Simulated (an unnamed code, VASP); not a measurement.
# Ta8B5P4 (Ta/BP/Ta): VASP beside the unnamed code, part 2 of 2

One calculation is typed for both programs; each brings its own data sets and cutoff. How far apart do they land?

VASP 6.6.1 and the unnamed code.

So far: The starting structure; the unnamed code: single point, PBE.

### Step 3. VASP: single point, PBE

Level of this step: PBE, spin-polarised from a ferromagnetic start; plane waves and PAW (Ta, B, P) (VASP).

The same cell, functional, mesh and smearing now go to VASP, with its own data sets and cutoff.

Lines of VASP's logs that name or quote its potential files are left out.

Input file INCAR:

```
SYSTEM = Ta8B5P4
PREC = Normal
ENCUT = 320
EDIFF = 1E-06
NELM = 120
ISMEAR = -1
SIGMA = 0.1
LREAL = Auto
ALGO = Fast
GGA = PE
NBANDS = 90
ISPIN = 2
MAGMOM = 0.6 0.6 0.6 0.6 0.6 0.6 0.6 0.6 0.6 0.6 0.6 0.6 0.6 0.6 0.6 0.6 0.6
LASPH = .TRUE.
LMAXMIX = 4
LORBIT = 11
LWAVE = .FALSE.
LCHARG = .TRUE.
IDIPOL = 3
LDIPOL = .TRUE.
DIPOL = 0.5 0.5 0.5
LVHAR = .TRUE.
LVACPOTAV = .TRUE.
LELF = .TRUE.
NEDOS = 1500
```

Input file POSCAR:

```
Ta8B5P4
1.0
    3.3100000000      0.0000000000      0.0000000000
    0.0000000000      3.3100000000      0.0000000000
    0.0000000000      0.0000000000     37.0646867363
Ta B P
8 5 4
Direct
    0.5000000000      0.5000000000      0.2271700070
    0.0000000000      0.0000000000      0.2666161453
    0.5000000000      0.5000000000      0.3104863065
    0.0000000000      0.0000000000      0.3566024675
    0.0000000000      0.0000000000      0.6433975325
    0.5000000000      0.5000000000      0.6895136935
    0.0000000000      0.0000000000      0.7333838547
    0.5000000000      0.5000000000      0.7728299930
    0.5000000000      0.5000000000      0.3773289673
    0.0000000000      0.0000000000      0.4402510791
    0.5000000000      0.5000000000      0.5000000000
    0.0000000000      0.0000000000      0.5597489209
    0.5000000000      0.5000000000      0.6226710327
    0.0000000000      0.5000000000      0.4107527900
    0.5000000000      0.0000000000      0.4699542465
    0.0000000000      0.5000000000      0.5300457535
    0.5000000000      0.0000000000      0.5892472100
```

Input file KPOINTS:

```
Automatic mesh
0
Gamma
8 8 1
0 0 0
```

Potentials, in the order of the species: Ta, B and P (PBE family, release 64).

Run with:

```
$ mpirun -np 4 vasp_std
```

Numbers of over 12 decimals in the logs are rounded to 6 here.

Output:

```text
[banner, memory and clock lines left out]
running    4 mpi-ranks, on    1 nodes
 distrk:  each k-point on    4 cores,    1 groups
 distr:  one band on    1 cores,    4 groups

 POSCAR found type information on POSCAR TaB P
 POSCAR found :  3 types and      17 ions
 LDA part: xc-table for (Slater+PW92), standard interpolation
|                                                                             |
|           W    W    AA    RRRRR   N    N  II  N    N   GGGG   !!!           |
|           W    W   A  A   R    R  NN   N  II  NN   N  G    G  !!!           |
|           W    W  A    A  R    R  N N  N  II  N N  N  G       !!!           |
|           W WW W  AAAAAA  RRRRR   N  N N  II  N  N N  G  GGG   !            |
|           WW  WW  A    A  R   R   N   NN  II  N   NN  G    G                |
|           W    W  A    A  R    R  N    N  II  N    N   GGGG   !!!           |
|                                                                             |
|     The number of bands has been changed from the values supplied in        |
|     The orbitals not found in the WAVECAR file will be initialized with     |
|     random numbers, which is usually adequate. For correlated               |
|     calculations, however, you should redo the groundstate calculation.     |
|     I found NBANDS = 90. Now, NBANDS = 92.                                  |
|                                                                             |

 POSCAR, INCAR and KPOINTS ok, starting setup
 FFT: planning ... GRIDC
 FFT: planning ... GRID_SOFT
 FFT: planning ... GRID
 WAVECAR not read
 entering main loop
       N       E                     dE             d eps       ncg     rms          rms(c)
DAV:   1     0.148637018201E+03    0.14864E+03   -0.20830E+04  5552   0.453E+02
DAV:   2    -0.141539854528E+03   -0.29018E+03   -0.26731E+03  7232   0.123E+02
DAV:   3    -0.159792315539E+03   -0.18252E+02   -0.17551E+02  6776   0.284E+01
DAV:   4    -0.160240140753E+03   -0.44783E+00   -0.44639E+00  7424   0.461E+00
DAV:   5    -0.160252894064E+03   -0.12753E-01   -0.12748E-01  7336   0.708E-01    0.453E+01
RMM:   6    -0.158587071102E+03    0.16658E+01   -0.16807E+01  6245   0.653E+00    0.242E+01
RMM:   7    -0.307429862814E+03   -0.14884E+03   -0.94439E+00  8032   0.460E+00    0.383E+01
RMM:   8    -0.186194029775E+03    0.12124E+03   -0.33844E+01  8213   0.774E+00    0.236E+01
RMM:   9    -0.153462089907E+03    0.32732E+02   -0.66338E+00  6156   0.393E+00    0.128E+01
RMM:  10    -0.148101869798E+03    0.53602E+01   -0.23431E+00  6585   0.221E+00    0.755E+00
RMM:  11    -0.147231143080E+03    0.87073E+00   -0.60587E-01  7095   0.128E+00    0.544E+00
RMM:  12    -0.146945210242E+03    0.28593E+00   -0.58701E-01  6837   0.128E+00    0.425E+00
RMM:  13    -0.146590310177E+03    0.35490E+00   -0.79145E-01  7514   0.148E+00    0.346E+00
RMM:  14    -0.146413441917E+03    0.17687E+00   -0.46921E-01  7446   0.126E+00    0.281E+00
[...]
RMM:  31    -0.149470161700E+03    0.92636E-04   -0.31384E-05  7066   0.929E-03    0.836E-03
RMM:  32    -0.149470022680E+03    0.13902E-03   -0.12155E-05  6603   0.594E-03    0.439E-03
RMM:  33    -0.149470132448E+03   -0.10977E-03   -0.67066E-06  6460   0.395E-03    0.281E-03
RMM:  34    -0.149470190680E+03   -0.58231E-04   -0.21884E-06  5894   0.262E-03    0.182E-03
RMM:  35    -0.149470281795E+03   -0.91115E-04   -0.15250E-06  5911   0.232E-03    0.151E-03
RMM:  36    -0.149470335408E+03   -0.53613E-04   -0.10566E-06  5782   0.186E-03    0.893E-04
RMM:  37    -0.149470351892E+03   -0.16484E-04   -0.66379E-07  5572   0.143E-03    0.548E-04
RMM:  38    -0.149470352733E+03   -0.84122E-06   -0.19905E-07  4972   0.803E-04
|                                                                             |
|           W    W    AA    RRRRR   N    N  II  N    N   GGGG   !!!           |
|           W    W   A  A   R    R  NN   N  II  NN   N  G    G  !!!           |
|           W    W  A    A  R    R  N N  N  II  N N  N  G       !!!           |
|           W WW W  AAAAAA  RRRRR   N  N N  II  N  N N  G  GGG   !            |
|           WW  WW  A    A  R   R   N   NN  II  N   NN  G    G                |
|           W    W  A    A  R    R  N    N  II  N    N   GGGG   !!!           |
|                                                                             |
|     Did not find any points to average over, which means that no vacuum     |
|     field-free region was found. Please increase the size of  your cell     |
|     in the dimension of the dipole correction to obtain accurate            |
|     workfunction values.                                                    |
|                                                                             |

   1 F= -.14947035E+03 E0= -.14935488E+03  d E =-.230955E+00  mag=    -0.0002
```

OUTCAR, selected parts (step 3):

```text
ion  position               nearest neighbor table
   1  0.500  0.500  0.227-   2 2.76   2 2.76   2 2.76   2 2.76   3 3.09
   2  0.000  0.000  0.267-   1 2.76   1 2.76   1 2.76   1 2.76   3 2.85   3 2.85   3 2.85   3 2.85
                             4 3.34
   3  0.500  0.500  0.310-   9 2.48   2 2.85   2 2.85   2 2.85   2 2.85   4 2.90   4 2.90   4 2.90
                             4 2.90   1 3.09
   4  0.000  0.000  0.357-   9 2.46   9 2.46   9 2.46   9 2.46  14 2.60  14 2.60   3 2.90   3 2.90
                             3 2.90   3 2.90   2 3.34
   5  0.000  0.000  0.643-  13 2.46  13 2.46  13 2.46  13 2.46  17 2.60  17 2.60   6 2.90   6 2.90
                             6 2.90   6 2.90   7 3.34
   6  0.500  0.500  0.690-  13 2.48   7 2.85   7 2.85   7 2.85   7 2.85   5 2.90   5 2.90   5 2.90
                             5 2.90   8 3.09
   7  0.000  0.000  0.733-   8 2.76   8 2.76   8 2.76   8 2.76   6 2.85   6 2.85   6 2.85   6 2.85
                             5 3.34
   8  0.500  0.500  0.773-   7 2.76   7 2.76   7 2.76   7 2.76   6 3.09
   9  0.500  0.500  0.377-  14 2.07  14 2.07   4 2.46   4 2.46   4 2.46   4 2.46   3 2.48
  10  0.000  0.000  0.440-  14 1.98  14 1.98  15 1.99  15 1.99
  11  0.500  0.500  0.500-  15 1.99  16 1.99  15 1.99  16 1.99
  12  0.000  0.000  0.560-  17 1.98  17 1.98  16 1.99  16 1.99
  13  0.500  0.500  0.623-  17 2.07  17 2.07   5 2.46   5 2.46   5 2.46   5 2.46   6 2.48
  14  0.000  0.500  0.411-  10 1.98  10 1.98   9 2.07   9 2.07   4 2.60   4 2.60
  15  0.500  0.000  0.470-  10 1.99  10 1.99  11 1.99  11 1.99
  16  0.000  0.500  0.530-  12 1.99  12 1.99  11 1.99  11 1.99
  17  0.500  0.000  0.589-  12 1.98  12 1.98  13 2.07  13 2.07   5 2.60   5 2.60

  LATTYP: Found a simple tetragonal cell.
 ALAT       =     3.3100000000
 C/A-ratio  =    11.1977905548

 Subroutine GETGRP returns: Found  8 space group operations
 (whereof  8 operations were pure point group operations)

The static configuration has the point symmetry D_2d.

 Found     15 irreducible k-points:

   k-points           NKPTS =     15   k-points in BZ     NKDIM =     15   number of bands    NBANDS=     92

   dimension x,y,z NGX =    14 NGY =   14 NGZ =  162
   dimension x,y,z NGXF=    28 NGYF=   28 NGZF=  324

   ENCUT  =  320.0 eV  23.52 Ry    4.85 a.u.   4.83  4.83 54.06*2*pi/ulx,y,z

   NELECT =      75.0000    total number of electrons

 k-points in reciprocal lattice and weights: Automatic mesh
   0.00000000  0.00000000  0.00000000       0.016
   0.12500000  0.00000000  0.00000000       0.062
   0.25000000  0.00000000  0.00000000       0.062
   0.37500000  0.00000000  0.00000000       0.062
   0.50000000  0.00000000  0.00000000       0.031
   0.12500000  0.12500000  0.00000000       0.062
   0.25000000  0.12500000  0.00000000       0.125
   0.37500000  0.12500000  0.00000000       0.125
   0.50000000  0.12500000  0.00000000       0.062
[...]
0.50000000  0.37500000  0.00000000       0.062
   0.50000000  0.50000000  0.00000000       0.016

 dipolmoment           0.000000      0.000000      0.000000 electrons x Angstroem

 average (electrostatic) potential at core
       1 -38.9216       2 -37.8945       3 -38.2725       4 -38.8528       5 -38.8528
       6 -38.2725       7 -37.8945       8 -38.9216       9 -30.1694      10 -30.9772
      11 -30.7657      12 -30.9772      13 -30.1694      14 -87.3465      15 -87.1496
      16 -87.1496      17 -87.3465

 E-fermi :   2.8789

 spin component 1
 k-point     1 :       0.0000    0.0000    0.0000
  band No.  band energies     occupation
    ...
     32       2.2693      0.99775
     33       2.3536      0.99479
     34       2.5663      0.95795
     35       2.8419      0.59151
     36       2.8500      0.57183
     37       2.9709      0.28496
     38       3.1972      0.03981
     39       3.1972      0.03981
     40       3.2423      0.02573
     41       3.2423      0.02573
    ...

 k-point     2 :       0.1250    0.0000    0.0000
  band No.  band energies     occupation
    ...
     32       2.3679      0.99400
     33       2.4891      0.98013
     34       2.5019      0.97747
     35       2.5501      0.96402
     36       2.7298      0.81631
     37       2.9072      0.42968
     38       3.0385      0.16857
     39       3.1631      0.05511
     40       3.1640      0.05461
     41       3.3539      0.00858
    ...

 k-point     3 :       0.2500    0.0000    0.0000
  band No.  band energies     occupation
    ...
     33       1.9338      0.99992
     34       2.1229      0.99948
     35       2.3628      0.99430
     36       2.3928      0.99232
     37       2.5426      0.96654
     38       3.0320      0.17787
     39       3.1186      0.08339
     40       3.1325      0.07335
     41       3.1882      0.04341
     42       3.1978      0.03960
    ...

 k-point     4 :       0.3750    0.0000    0.0000
  band No.  band energies     occupation
    ...
     33       1.8872      0.99995
     34       1.9600      0.99990
     35       2.0637      0.99971
     36       2.3162      0.99641
     37       2.4856      0.98079
     38       2.9624      0.30267
     39       3.1360      0.07103
     40       3.2876      0.01652
     41       3.3255      0.01137
     42       3.5309      0.00147
    ...

 k-point     5 :       0.5000    0.0000    0.0000
  band No.  band energies     occupation
    ...
     34       1.9186      0.99993
     35       1.9575      0.99990
     36       2.5166      0.97399
     37       2.7179      0.83341
     38       2.7811      0.72669
     39       2.9971      0.23477
     40       3.2561      0.02249
     41       3.5265      0.00154
     42       3.6341      0.00052
     43       3.8179      0.00008
    ...

 k-point     6 :       0.1250    0.1250    0.0000
  band No.  band energies     occupation
    ...
     32       2.0365      0.99978
     33       2.1070      0.99956
     34       2.1484      0.99933
     35       2.8059      0.67477
     36       2.8087      0.66874
     37       3.0280      0.18384
     38       3.1056      0.09394
     39       3.3261      0.01130
     40       3.3950      0.00570
     41       3.4973      0.00206
    ...

  Total       -8.9540939     -8.9540939     -1.1840972      0.0000000      0.0000000      0.0000000
  in kB      -35.3277441    -35.3277441     -4.6717719      0.0000000      0.0000000      0.0000000
  external PRESSURE =     -25.1090867 kB  Pullay stress =       0.0000000 kB

  energy-cutoff  :      320.00
  volume of cell :      406.08
      direct lattice vectors                 reciprocal lattice vectors
     3.310000000  0.000000000  0.000000000     0.302114804  0.000000000  0.000000000
     0.000000000  3.310000000  0.000000000     0.000000000  0.302114804  0.000000000
     0.000000000  0.000000000 37.064686736     0.000000000  0.000000000  0.026979858

 POSITION                                       TOTAL-FORCE (eV/Angst)
 -----------------------------------------------------------------------------------
      1.65500      1.65500      8.41999         0.000000     -0.000000      0.007099
      0.00000      0.00000      9.88204         0.000000     -0.000000      0.015847
      1.65500      1.65500     11.50808         0.000000     -0.000000     -0.000844
      0.00000      0.00000     13.21736         0.000000      0.000000     -0.015046
      0.00000      0.00000     23.84733        -0.000000     -0.000000      0.015046
      1.65500      1.65500     25.55661        -0.000000      0.000000      0.000844
      0.00000      0.00000     27.18264         0.000000      0.000000     -0.015847
      1.65500      1.65500     28.64470         0.000000     -0.000000     -0.007099
      1.65500      1.65500     13.98558         0.000000      0.000000      0.018583
      0.00000      0.00000     16.31777         0.000000     -0.000000      0.009013
      1.65500      1.65500     18.53234         0.000000     -0.000000     -0.000000
      0.00000      0.00000     20.74692         0.000000     -0.000000     -0.009013
      1.65500      1.65500     23.07911        -0.000000      0.000000     -0.018583
      0.00000      1.65500     15.22442         0.000000     -0.000000     -0.010588
      1.65500      0.00000     17.41871         0.000000     -0.000000     -0.012364
      0.00000      1.65500     19.64598         0.000000     -0.000000      0.012364
      1.65500      0.00000     21.84026         0.000000      0.000000      0.010588
 -----------------------------------------------------------------------------------
    total drift:                                0.000000     -0.000000     -0.000000

  FREE ENERGIE OF THE ION-ELECTRON SYSTEM (eV)
  ---------------------------------------------------
  free  energy   TOTEN  =      -149.4703527328 eV

  energy  without entropy=     -149.2393976582  energy(sigma->0) =     -149.35487520

 vacuum level on the upper side and lower side of the slab         6.671         6.671

 total charge
# of ion       s       p       d       tot
------------------------------------------
    1        0.731   0.493   3.162   4.387
    2        0.731   0.736   3.508   4.975
    3        0.690   0.796   3.349   4.834
    4        0.626   0.753   3.455   4.834
    5        0.626   0.753   3.455   4.834
    6        0.690   0.796   3.349   4.834
    7        0.731   0.736   3.508   4.975
    8        0.731   0.493   3.162   4.387
    9        0.664   1.160   0.000   1.824
   10        0.672   1.210   0.000   1.882
   11        0.665   1.221   0.000   1.886
   12        0.672   1.210   0.000   1.882
   13        0.664   1.160   0.000   1.824
   14        0.984   1.523   0.000   2.507
   15        0.997   1.538   0.000   2.535
   16        0.997   1.538   0.000   2.535
   17        0.984   1.523   0.000   2.507
--------------------------------------------------
tot         12.857  17.639  26.947  57.443

 magnetization (x)
# of ion       s       p       d       tot
------------------------------------------
    1       -0.000  -0.000  -0.000  -0.000
    2       -0.000  -0.000   0.000  -0.000
    3       -0.000  -0.000  -0.000  -0.000
    4       -0.000  -0.000  -0.000  -0.000
    5       -0.000  -0.000  -0.000  -0.000
    6       -0.000  -0.000  -0.000  -0.000
    7       -0.000  -0.000   0.000  -0.000
    8       -0.000  -0.000  -0.000  -0.000
    9       -0.000  -0.000   0.000  -0.000
   10       -0.000  -0.000   0.000  -0.000
   11       -0.000  -0.000   0.000  -0.000
   12       -0.000  -0.000   0.000  -0.000
   13       -0.000  -0.000   0.000  -0.000
   14        0.000   0.000   0.000   0.000
   15        0.000   0.000   0.000   0.000
   16        0.000   0.000   0.000   0.000
   17        0.000   0.000   0.000   0.000
--------------------------------------------------
tot         -0.000   0.000  -0.000  -0.000

[... 6 further parts left out ...]
```

With spin, VASP writes an ELF for each channel.

### Step 4. Differences

Known differences besides the PAW data sets themselves: the data sets hold 139 valence electrons in the unnamed code (default PAW (the set named soft_2) files) and 75 in VASP; the cutoff is 420 eV in the unnamed code and 320 eV in VASP (PREC = Normal, projectors in real space). Total energies have different zeros and are not compared.

Compared:

| quantity | unnamed code | VASP | difference |
| --- | --- | --- | --- |
| work function, lower of the two faces (eV) | 3.80 | 3.79 | 0.00 |
| work function, higher of the two faces (eV) | 3.80 | 3.79 | 0.00 |

At this near-relaxed geometry the largest component of a force difference is 243 meV/Å.

### Step 5. Further runs

The difference is large enough to ask for its cause, so further runs change the set-up of one program at a time, as the table lists.

| run | r.m.s. force difference (meV/Å) |
| --- | --- |
| as above | 60 |
| unnamed code's larger PAW set (cutoff 760 eV) | 61 |

The further unnamed-code run took 4.5 min on 8 threads of Arm Neoverse V2, shared host.

### Step 6. What came out

| Quantity | Value |
| --- | --- |
| r.m.s. force difference (single point, PBE) | 60 meV/Å |

In words: The r.m.s. force difference is 60 meV/Å (single point, PBE), beyond the 12 meV/Å picked in this series as the mark of a large difference. For single point, PBE: no further run halves the r.m.s. force difference; only the unnamed code's side was varied. 1 further run on this material is not shown. Differences of this kind measure data sets and numerical settings, not the functional's error against experiment.

[Lines on the potential files, build, host, timing and source positions are cut from VASP's logs without a mark.]

[Logs are printed without paths, hosts, clocks, repeated set-up lines and the standing remarks that a program may print on its own settings, such as how far it seeks lower states.]

[Hosts, paths, dates, database ids (printed as entryN), source tags and the programs' standing remarks are cut or masked in the printed files.]
